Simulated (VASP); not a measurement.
Runs of VASP 6.6.1 on CuRu4. It takes space group Im-3m (No. 229, cubic). The conventional cell has a = 5.112 Å, b = 5.112 Å, c = 5.112 Å, α = 90.00°, β = 90.00°, γ = 90.00°. Around Cu (site symmetry m-3m) lie 8 Ru at 2.21 Å. Around Ru (site symmetry -3m) lie 2 Cu at 2.21 Å. The cell was built by a generator and needn't be a form met in nature.

| task | level | potentials or basis | spin | cell | k mesh | cutoff (eV) | smearing | atoms held fixed (from 0) | other keys | gap on the mesh (eV) | pressure (GPa) | relaxed volume (Å³/atom) |
| --- | --- | --- | --- | --- | --- | --- | --- | --- | --- | --- | --- | --- |
| relaxation of cell and atoms | PBE | VASP PAW PBE potentials, release 64 (Cu, Ru_pv) | off | relaxed | 7 × 7 × 7 | 600 | methfessel-paxton 0.2 eV | - | - | none | 0.0 | (a) |
| relaxation of the atoms | LDA | VASP PAW LDA potentials, release 64 (Cu, Ru_pv) | SOC, no magnetisation | atoms relaxed | 5 × 5 × 5 | 450 | fermi-dirac 0.1 eV | [0] | ALGO = Fast; IBRION = 1; POTIM = 0.2; ENCUT = 450 | - | 40.2 | - |
| relaxation of cell and atoms | RPBE | VASP PAW PBE potentials, release 64 (Cu, Ru_pv) | off | relaxed | 7 × 7 × 7 | 600 | methfessel-paxton 0.2 eV | - | - | none | 0.0 | 16.48 |
| single point | PBE | VASP PAW PBE potentials, release 64 (Cu, Ru_pv) | off | as given | 7 × 7 × 7 | 520 | fermi-dirac 0.05 eV | - | - | none | 55.9 | - |

**Question.** Estimate the missing entries.

**Answer.** (a) 16.15.

Caveats: the volume moved by over 15 % at a fixed basis, so the end points are rough (some runs); the pressure on the cell as given is tens of GPa (some runs); the relaxation stopped at its first step, so nothing moved (some runs); the PAW data sets were made with another functional, which shifts forces and pressure a little (some runs).

A k mesh can miss the band edges, and rows without SOC leave out spin-orbit coupling on Ru.

A gap of «none» marks a metal or a gap under the smearing width.

Wall times with 5 atoms in the input: PBE single point, 77 s; LDA relaxation with spin-orbit coupling, 6.3 min; PBE cell relaxation, 6.4 min; RPBE cell relaxation, 6.4 min. They ran on one MPI rank of Intel Xeon Platinum 8259CL (Skylake/Cascade Lake). Launch command of the longest: `mpirun -np 1 vasp_std > vasp.out`. This isn't a like-for-like benchmark. The hosts were shared with other jobs, which can slow a run.
